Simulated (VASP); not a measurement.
GaSb (zinc blende) is relaxed at rising pressure, each step from the one before. Symmetry mostly holds the structure type, and other phases were not tried. The step at 45 GPa has a denser mesh and another smearing, which can leave a small step in the series.

```cif
data_Ga4Sb4
_chemical_formula_sum 'Ga4 Sb4'
_space_group_name_H-M_alt 'F-43m'
_space_group_IT_number 216
_space_group_name_Hall 'F -4 2 3'
_cell_length_a 6.05620
_cell_length_b 6.05620
_cell_length_c 6.05620
_cell_angle_alpha 90.000
_cell_angle_beta 90.000
_cell_angle_gamma 90.000
loop_
_atom_site_label
_atom_site_type_symbol
_atom_site_symmetry_multiplicity
_atom_site_Wyckoff_symbol
_atom_site_fract_x
_atom_site_fract_y
_atom_site_fract_z
_atom_site_occupancy
Ga1 Ga 4 a 0.00000 0.00000 0.00000 1
Sb1 Sb 4 d 0.75000 0.75000 0.75000 1
```
(The calculation used a cell of 2 atoms; values per cell refer to that cell.)

All values below come from LDA (Ceperley-Alder, Perdew-Zunger), VASP's LDA PAW potentials (set 64) (plane waves; VASP). Numerical set-up: 500 eV cut-off, 8×8×8 Γ-centred mesh, Gaussian smearing of 0.050 eV (at 45 GPa a 12×12×12 mesh and first-order Methfessel-Paxton smearing of 0.1 eV), potentials Ga_d Sb.

Unless said otherwise, spin-orbit coupling is left out, though it shifts the bands of the heavy elements here.

```
P (GPa)  V (Å³/atom)  H − H(0) (eV/atom)  space group    k-mesh
-------  -----------  ------------------  -----------  --------
0              27.77               0.000        F-43m     8×8×8
5              25.77               0.833        F-43m     8×8×8
10             24.37               1.614        F-43m     8×8×8
20             22.38               3.068        F-43m     8×8×8
30        (withheld)          (withheld)        F-43m     8×8×8
45        (withheld)          (withheld)        F-43m  12×12×12
```

**Question.** What belongs in the gaps?

**Answer.** 
- 30, V (Å³/atom): 21.00
- 30, H − H(0) (eV/atom): 4.419
- 45, V (Å³/atom): 19.48
- 45, H − H(0) (eV/atom): 6.307

Pressures at which the relaxation failed are left out.

The compound is GaSb in the zinc blende structure.
